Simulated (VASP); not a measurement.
Level of theory: AM05 GGA, VASP's PBE PAW potentials (set 64) (plane waves; VASP).

Input for VASP

**POSCAR**
```
Yb
1
    0.0000000000     2.6628032134     2.6628032134
    2.6628032134     0.0000000000     2.6628032134
    2.6628032134     2.6628032134     0.0000000000
Yb
1
Direct
  0.0000000000   0.0000000000   0.0000000000
```

KPOINTS:
```
k-points along high-symmetry lines
15
Line-mode
Reciprocal
  0.000000   0.000000   0.000000 ! GAMMA
  0.500000   0.000000   0.500000 ! X

  0.500000   0.000000   0.500000 ! X
  0.625000   0.250000   0.625000 ! U

  0.375000   0.375000   0.750000 ! K
  0.000000   0.000000   0.000000 ! GAMMA

  0.000000   0.000000   0.000000 ! GAMMA
  0.500000   0.500000   0.500000 ! L

  0.500000   0.500000   0.500000 ! L
  0.500000   0.250000   0.750000 ! W

  0.500000   0.250000   0.750000 ! W
  0.500000   0.000000   0.500000 ! X
```

**INCAR**
```
LORBIT=11   # lm-projected
SYSTEM=Yb
NELM=100   # most electronic steps
ISMEAR=0
ENCUT=520   # plane-wave cut-off (eV)
ICHARG=11   # fixed density
LASPH=.True.   # aspherical one-centre terms
PREC=Accurate
LREAL=.False.   # projection in real space or not
LWAVE=.False.
SIGMA=0.05   # width (eV)
LCHARG=.False.
EDIFF=1E-7   # SCF stop (eV)
LMAXMIX=6   # l cut-off of mixed one-centre charges
GGA=AM   # AM05
ALGO=Normal   # blocked Davidson
```

POTCAR, in this order: Yb_2 (PBE.64 set). Program: vasp_std. Read from the step before: CHGCAR.

Output of the run:

### OSZICAR
```
       N       E                     dE             d eps       ncg     rms          rms(c)
DAV:   1     0.255018333488E+01    0.25502E+01   -0.44924E+03  1536   0.860E+02
DAV:   2    -0.184702957637E+01   -0.43972E+01   -0.42968E+01  1712   0.494E+01
DAV:   3    -0.187673983355E+01   -0.29710E-01   -0.29668E-01  2072   0.465E+00
DAV:   4    -0.187680690775E+01   -0.67074E-04   -0.67072E-04  1912   0.164E-01
DAV:   5    -0.187680705069E+01   -0.14293E-06   -0.14283E-06  2032   0.557E-03
DAV:   6    -0.187680705082E+01   -0.13665E-09   -0.32518E-10  1880   0.120E-04
   1 F= -.18768071E+01 E0= -.18757119E+01  d E =-.219025E-02
```

OUTCAR:
```
 val. band max:        1.5565694142   @ k =   0.5000   0.3214   0.6786

 cond. band min:       1.5749918213   @ k =   0.5000   0.3393   0.6607



 k-point     1 :       0.0000    0.0000    0.0000
  band No.  band energies     occupation
      1     -21.4945      2.00000
      2     -21.4945      2.00000
      3     -21.4945      2.00000
      4      -3.5010      2.00000
      5       4.6530      0.00000
      6       4.6530      0.00000
      7       4.6530      0.00000
      8       6.7855      0.00000

 k-point     2 :       0.0357    0.0000    0.0357
  band No.  band energies     occupation
      1     -21.4986      2.00000
      2     -21.4959      2.00000
      3     -21.4959      2.00000
      4      -3.4625      2.00000
      5       4.5888      0.00000
      6       4.6720      0.00000
      7       4.6720      0.00000
      8       6.7066      0.00000

 k-point     3 :       0.0714    0.0000    0.0714
  band No.  band energies     occupation
      1     -21.5105      2.00000
      2     -21.5002      2.00000
      3     -21.5002      2.00000
      4      -3.3478      2.00000
      5       4.4107      0.00000
      6       4.7293      0.00000
      7       4.7293      0.00000
      8       6.4789      0.00000

 k-point     4 :       0.1071    0.0000    0.1071
  band No.  band energies     occupation
      1     -21.5296      2.00000
      2     -21.5072      2.00000
      3     -21.5072      2.00000
      4      -3.1592      2.00000
      5       4.1523      0.00000
      6       4.8255      0.00000
      7       4.8255      0.00000
      8       6.1291      0.00000

 k-point     5 :       0.1429    0.0000    0.1429
  band No.  band energies     occupation
      1     -21.5546      2.00000
      2     -21.5163      2.00000
      3     -21.5163      2.00000
      4      -2.9007      2.00000
      5       3.8496      0.00000
      6       4.9615      0.00000
      7       4.9615      0.00000
      8       5.6958      0.00000
...
```

The 4f electrons are frozen in the core of the lanthanide potential, so the filled 4f levels are missing from the bands. Spin–orbit coupling is left out. The 0.02 eV between the printed band edges is no evidence of a band gap: they lie at neighbouring k-points of a path that samples only a few lines, and fcc Yb is metallic at ambient pressure. The density is held fixed in this step, so its total energy and stress have no physical meaning.

The compound is Yb in the fcc structure. It was relaxed first, which changed the volume by -8 %.
